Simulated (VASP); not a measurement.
# ScZn (P1) in VASP: single point with r2SCAN

Aim: the single point of ScZn with r2SCAN.

Everything below comes from runs of VASP 6.6.1. Logs are shortened: lines on timing, memory, paths and dates and some standing lists are left out, and cuts for length are marked.

## (1) The structure

The typed cell holds 4 atoms: a = 6.537 Å, b = 3.268 Å, c = 3.272 Å, α = 90.33°, β = 90.20°, γ = 89.99°.

The cell was built by a generator and needn't be a form met in nature.

## (2) Single point, r2SCAN

Input file POSCAR:

```
ScZn
1.0
    6.5374501200      0.0005892700     -0.0113397000
    0.0002941400      3.2680669600     -0.0093916500
   -0.0056698500     -0.0093916500      3.2718709600
Zn Sc
2 2
Direct
    0.2515890000      0.4798150000      0.5099040000
    0.7450660000      0.4870030000      0.4913180000
    0.0008900000      0.9691370000      0.0278400000
    0.4973850000      0.9858740000      0.0000540000
```

Input file INCAR.step1:

```
SYSTEM = ScZn
PREC = Accurate ; ENCUT = 520
ISMEAR = -1 ; SIGMA = 0.1
LREAL = .FALSE. ; LASPH = .TRUE.
NELM = 100 ; NBANDS = 31
GGA = PE ; ALGO = Normal
EDIFF = 1E-4 ; LWAVE = .TRUE.
LCHARG = .FALSE.
```

Input file INCAR.step2:

```
SYSTEM = ScZn
PREC = Accurate ; ENCUT = 520
EDIFF = 1E-6 ; ISMEAR = -1
SIGMA = 0.1 ; LREAL = .FALSE.
LASPH = .TRUE. ; NELM = 100
ALGO = Normal ; ISIF = 2
LWAVE = .FALSE. ; LCHARG = .FALSE.
METAGGA = R2SCAN ; LMIXTAU = .TRUE.
NBANDS = 31 ; ISTART = 1
```

Input file KPOINTS:

```
Automatic mesh
0
Gamma
  3 6 6
  0.5 0 0.5
```

Potentials or basis: VASP PAW PBE potentials, release 64 (Zn, Sc_sv).

The run is started by

```
$ cat potpaw_PBE.64/Zn/POTCAR potpaw_PBE.64/Sc_sv/POTCAR > POTCAR
$ cp INCAR.step1 INCAR
$ mpirun -np 1 vasp_std > vasp.out
$ cp INCAR.step2 INCAR
$ mpirun -np 1 vasp_std > vasp.out
```

OUTCAR:

```text
SYSTEM = ScZn
   PREC = Accurate
   ENCUT = 520
   EDIFF = 1E-6
   ISMEAR = -1
   LREAL = .FALSE.
   LASPH = .TRUE.
   NELM = 100
   ISIF = 2
   METAGGA = R2SCAN
   ISTART = 1

 ion  position               nearest neighbor table
   1  0.252  0.480  0.510-   3 2.78   4 2.79   4 2.80   3 2.81   4 2.82   3 2.85   4 2.86   3 2.90

   2  0.745  0.487  0.491-   3 2.76   4 2.80   4 2.81   3 2.82   4 2.83   4 2.85   3 2.88   3 2.96

   3  0.001  0.969  0.028-   2 2.76   1 2.78   1 2.81   2 2.82   1 2.85   2 2.88   1 2.90   2 2.96
                             4 3.25   4 3.29
   4  0.497  0.986  0.000-   1 2.79   2 2.80   1 2.80   2 2.81   1 2.82   2 2.83   2 2.85   1 2.86
                             3 3.25   3 3.29

  LATTYP: Found a triclinic cell.
 ALAT       =     3.2718893516
 B/A-ratio  =     0.9988358764
 C/A-ratio  =     1.9980687850
 COS(alpha) =     0.0001851256
 COS(beta)  =     0.0034677170
 COS(gamma) =     0.0057442848

  Lattice vectors:

 A1 = (   0.0056698500,   0.0093916500,  -3.2718709600)
 A2 = (   0.0002941400,   3.2680669600,  -0.0093916500)
 A3 = (   6.5374501200,   0.0005892700,  -0.0113397000)

Analysis of symmetry for initial positions (statically):
=====================================================================
 Subroutine PRICEL returns:
 Original cell was already a primitive cell.

 Routine SETGRP: Setting up the symmetry group for a
 triclinic supercell.

 Subroutine GETGRP returns: Found  1 space group operations
 (whereof  1 operations were pure point group operations)
 out of a pool of  2 trial point group operations.

The static configuration has the point symmetry C_1 .

Analysis of symmetry for dynamics (positions and initial velocities):
=====================================================================
 Subroutine PRICEL returns:
 Original cell was already a primitive cell.

 Routine SETGRP: Setting up the symmetry group for a
 triclinic supercell.

 Subroutine GETGRP returns: Found  1 space group operations
 (whereof  1 operations were pure point group operations)
 out of a pool of  2 trial point group operations.

The dynamic configuration has the point symmetry C_1 .

 Subroutine INISYM returns: Found  1 space group operations
 (whereof  1 operations are pure point group operations),
 and found     1 'primitive' translations

----------------------------------------------------------------------------------------

                                     Primitive cell

  volume of cell :      69.9022

  direct lattice vectors                    reciprocal lattice vectors
     6.537450120  0.000589270 -0.011339700     0.152965299 -0.000013006  0.000265037
     0.000294140  3.268066960 -0.009391650    -0.000026058  0.305993809  0.000878286
    -0.005669850 -0.009391650  3.271870960     0.000530075  0.000878286  0.305638965

  length of vectors
     6.537459981  3.268080468  3.271889352     0.152965529  0.305995070  0.305640687

  position of ions in fractional coordinates (direct lattice)
     0.251589000  0.479815000  0.509904000
     0.745066000  0.487003000  0.491318000
     0.000890000  0.969137000  0.027840000
     0.497385000  0.985874000  0.000054000

  ion indices of the primitive-cell ions
   primitive index   ion index
                 1           1
                 2           2
                 3           3
                 4           4

----------------------------------------------------------------------------------------

 KPOINTS: Automatic mesh

Automatic generation of k-mesh.
 Grid dimensions read from file:
 generate k-points for:    3    6    6

 Generating k-lattice:

  Cartesian coordinates                     Fractional coordinates (reciprocal lattice)
     0.050988433 -0.000004335  0.000088346     0.333333333 -0.000000000  0.000000000
    -0.000004343  0.050998968  0.000146381     0.000000000  0.166666667 -0.000000000
     0.000088346  0.000146381  0.050939828     0.000000000 -0.000000000  0.166666667

  Length of vectors
     0.050988510  0.050999178  0.050940114

  Shift w.r.t. Gamma in fractional coordinates (k-lattice)
     0.500000000  0.000000000  0.500000000

 Subroutine IBZKPT returns following result:
 ===========================================

 Found     54 irreducible k-points:

 Following reciprocal coordinates:
            Coordinates               Weight
  0.166667 -0.000000  0.083333      2.000000
  0.500000 -0.000000  0.083333      2.000000
 -0.166667 -0.000000  0.083333      2.000000
  0.166667  0.166667  0.083333      2.000000
  0.500000  0.166667  0.083333      2.000000
 -0.166667  0.166667  0.083333      2.000000
[... 16 lines left out ...]
  0.500000  0.166667  0.250000      2.000000
 -0.166667  0.166667  0.250000      2.000000
 [... further k-points ...]
   k-points           NKPTS =     54   k-points in BZ     NKDIM =     54   number of bands    NBANDS=     31
   number of dos      NEDOS =    301   number of ions     NIONS =      4
   total plane-waves  NPLWV =  28800
   dimension x,y,z NGX =    50 NGY =   24 NGZ =   24
   dimension x,y,z NGXF=   100 NGYF=   48 NGZF=   48
   ions per type =               2   2
   NGX,Y,Z   is equivalent  to a cutoff of  12.71, 12.21, 12.19 a.u.
   NGXF,Y,Z  is equivalent  to a cutoff of  25.43, 24.42, 24.39 a.u.
 SYSTEM =  ScZn
   PREC   = accura    normal or accurate (medium, high low for compatibility)
   ISTART =      1    job   : 0-new  1-cont  2-samecut
   ICHARG =      0    charge: 1-file 2-atom 10-const
   ISPIN  =      1    spin polarized calculation?
   LNONCOLLINEAR =      F non collinear calculations
   LSORBIT =      F    spin-orbit coupling
   LASPH  =      T    aspherical Exc in radial PAW
   ENCUT  =  520.0 eV  38.22 Ry    6.18 a.u.  12.16  6.08  6.08*2*pi/ulx,y,z
   NELM   =    100;   NELMIN=  2; NELMDL=  0     # of ELM steps
   EDIFF  = 0.1E-05   stopping-criterion for ELM
   LREAL  =      F    real-space projection
   EDIFFG = 0.1E-04   stopping-criterion for IOM
   NSW    =      0    number of steps for IOM
   IBRION =     -1    ionic relax: 0-MD 1-quasi-New 2-CG
   NFREE  =      0    steps in history (QN), initial steepest desc. (CG)
   ISIF   =      2    stress and relaxation
   ISYM   =      2    0-nonsym 1-usesym 2-fastsym
   POTIM  = 0.5000    time-step for ionic-motion
   TEBEG  =    0.0;   TEEND  =   0.0 temperature during run
   PSTRESS=    0.0 pullay stress
   NELECT =      46.0000    total number of electrons
   NUPDOWN=      -1.0000    fix difference up-down
   EMIN   =  10.00;   EMAX   =-10.00  energy-range for DOS
   EFERMI =   0.00;   METHOD = LEGACY
   ISMEAR =    -1;   SIGMA  =   0.10  broadening in eV -4-tet -1-fermi 0-gaus
   EFERMI_NEDOS =   21; number of points for ismear=-14 and -15
   IALGO  =     38    algorithm
   IMIX   =      4    mixing-type and parameters
     AMIX     =   0.40;   BMIX     =  1.00
     AMIX_MAG =   1.60;   BMIX_MAG =  1.00
  volume/ion in A,a.u.               =      17.48       117.93
  Fermi-wavevector in a.u.,A,eV,Ry     =   1.423958  2.690891 27.587947  2.027657
  Thomas-Fermi vector in A             =   2.544500
   LORBIT       =      0    0 simple, 1 ext, 2 COOP (PROOUT), +10 PAW based schemes
   METAGGA = R2SCAN    functional components
   LHFCALC =     F    Hartree Fock is set to
   AEXX    =    0.0000 exact exchange contribution
   IVDW    =     0    specifies the selected vdW correction
   LEPSILON=     F    determine dielectric tensor
   LRPA    =     F    only Hartree local field effects (RPA)
 non-spin polarized calculation
  energy-cutoff  :      520.00
  volume of cell :       69.90
 maximum number of plane-waves:      1905
 NGX is ok and might be reduce to    50
   NGX = 25   NGY = 13   NGZ = 13

 number of electron      46.0000014 magnetization

 Free energy of the ion-electron system (eV)
  ---------------------------------------------------
  ext. energy  EPLUGINS =         0.00000000
  ---------------------------------------------------
  free energy    TOTEN  =       -42.13520904 eV

  energy without entropy =      -42.03544644  energy(sigma->0) =      -42.08532774

 E-fermi :   4.1134     XC(G=0): -12.0721

 val. band max:        4.1082836473   @ k =  -0.1667  -0.3333   0.2500
 cond. band min:       4.1266196242   @ k =   0.5000  -0.3333   0.0833
 fundamental gap:      0.0183359769
 Fermi energy:         4.1133506315

 k-point     1 :       0.1667   -0.0000    0.0833
  band No.  band energies     occupation
      1     -47.5083      2.00000
      2     -47.4620      2.00000
      3     -25.2857      2.00000
      4     -25.0917      2.00000
      5     -25.0824      2.00000
      6     -25.0774      2.00000
[... 23 lines left out ...]
     30       7.4785      0.00000
     31       8.5266      0.00000

 k-point     2 :       0.5000   -0.0000    0.0833
  band No.  band energies     occupation
      1     -47.5064      2.00000
      2     -47.4640      2.00000
      3     -25.2010      2.00000
      4     -25.1644      2.00000
      5     -25.0892      2.00000
      6     -25.0805      2.00000
[... 23 lines left out ...]
     30       7.4468      0.00000
     31       8.4022      0.00000

 k-point     3 :      -0.1667   -0.0000    0.0833
  band No.  band energies     occupation
      1     -47.5083      2.00000
      2     -47.4620      2.00000
      3     -25.2857      2.00000
      4     -25.0915      2.00000
      5     -25.0824      2.00000
      6     -25.0775      2.00000
[... 23 lines left out ...]
     30       7.4743      0.00000
     31       8.5403      0.00000

 k-point     4 :       0.1667    0.1667    0.0833
  band No.  band energies     occupation
      1     -47.5030      2.00000
      2     -47.4568      2.00000
      3     -25.2765      2.00000
      4     -25.1413      2.00000
      5     -25.0962      2.00000
      6     -25.0861      2.00000
[... 635 lines left out ...]
     30       7.0178      0.00000
     31       8.7855      0.00000

 k-point    23 :       0.5000    0.1667    0.2500
  band No.  band energies     occupation
      1     -47.4923      2.00000
      2     -47.4497      2.00000
      3     -25.1835      2.00000
      4     -25.1809      2.00000
      5     -25.1452      2.00000
      6     -25.1413      2.00000
[... 23 lines left out ...]
     30       6.4758      0.00000
     31       9.6861      0.00000

 k-point    24 :      -0.1667    0.1667    0.2500
  band No.  band energies     occupation
      1     -47.4941      2.00000
      2     -47.4479      2.00000
      3     -25.2615      2.00000
      4     -25.1851      2.00000
      5     -25.1394      2.00000
      6     -25.1304      2.00000
[... 23 lines left out ...]
     30       7.0135      0.00000
     31       8.7943      0.00000

 [... further k-points ...]

------------------------ aborting loop because EDIFF is reached ----------------------------------------

  FORCE on cell =-STRESS in cart. coord.  units (eV):
  Direction    XX          YY          ZZ          XY          YZ          ZX
  --------------------------------------------------------------------------------------
  -------------------------------------------------------------------------------------
  Total        2.6849215      2.2862716      2.5926588     -0.0164913      0.1448885      0.1748230
  in kB       61.5391612     52.4019914     59.4244734     -0.3779848      3.3208859      4.0069927
  external PRESSURE =      57.7885420 kB  Pullay stress =       0.0000000 kB

 VOLUME and BASIS-vectors are now :
 -----------------------------------------------------------------------------
  energy-cutoff  :      520.00
  volume of cell :       69.90
      direct lattice vectors                 reciprocal lattice vectors
     6.537450120  0.000589270 -0.011339700     0.152965299 -0.000013006  0.000265037
     0.000294140  3.268066960 -0.009391650    -0.000026058  0.305993809  0.000878286
    -0.005669850 -0.009391650  3.271870960     0.000530075  0.000878286  0.305638965

 POSITION                                       TOTAL-FORCE (eV/Angst)
 -----------------------------------------------------------------------------------
      1.64200      1.56343      1.66098        -0.044990     -0.027825      0.037847
      4.86819      1.58738      1.59451         0.069232     -0.155542      0.369571
      0.00595      3.16694      0.08198        -0.111035      0.239483     -0.445225
      3.25192      3.22219     -0.01472         0.086793     -0.056116      0.037807
 -----------------------------------------------------------------------------------
    total drift:                                0.006335     -0.014069      0.010516

  FREE ENERGIE OF THE ION-ELECTRON SYSTEM (eV)
  ---------------------------------------------------
  free  energy   TOTEN  =       -42.1352090394 eV

  energy  without entropy=      -42.0354464363  energy(sigma->0) =      -42.08532774
```

Run time: 5.9 min. Hardware: 1 thread of Intel Xeon Platinum 8559C (Emerald Rapids), shared host; peak memory 0.24 GiB.

What came out:

| Quantity | Value |
| --- | --- |
| Free energy | -42.1352 eV |
| Pressure | 5.8 GPa |
| Largest force | 0.518 eV/Å |
| Band gap on the k mesh | none (metal or under the smearing width) |

Forces in eV/Å, atoms in the order of the input:
```
Zn  -0.045 -0.028  0.038
Zn   0.069 -0.156  0.370
Sc  -0.111  0.239 -0.445
Sc   0.087 -0.056  0.038
```

Stress tensor (GPa, compression positive):
```
 6.15 -0.04  0.40
-0.04  5.24  0.33
 0.40  0.33  5.94
```

Levels at points of the mesh, in eV from the Fermi level:
| k point | band 19 | band 20 | band 21 | band 22 | band 23 | band 24 | band 25 | band 26 | band 27 | band 28 |
| --- | --- | --- | --- | --- | --- | --- | --- | --- | --- | --- |
| (0.17, 0.00, 0.08) | -7.22 | -5.49 | -2.99 | 0.14 | 0.19 | 0.56 | 1.42 | 1.58 | 2.90 | 3.03 |

Caveat: the PAW data sets were made with another functional, which shifts forces and pressure a little.
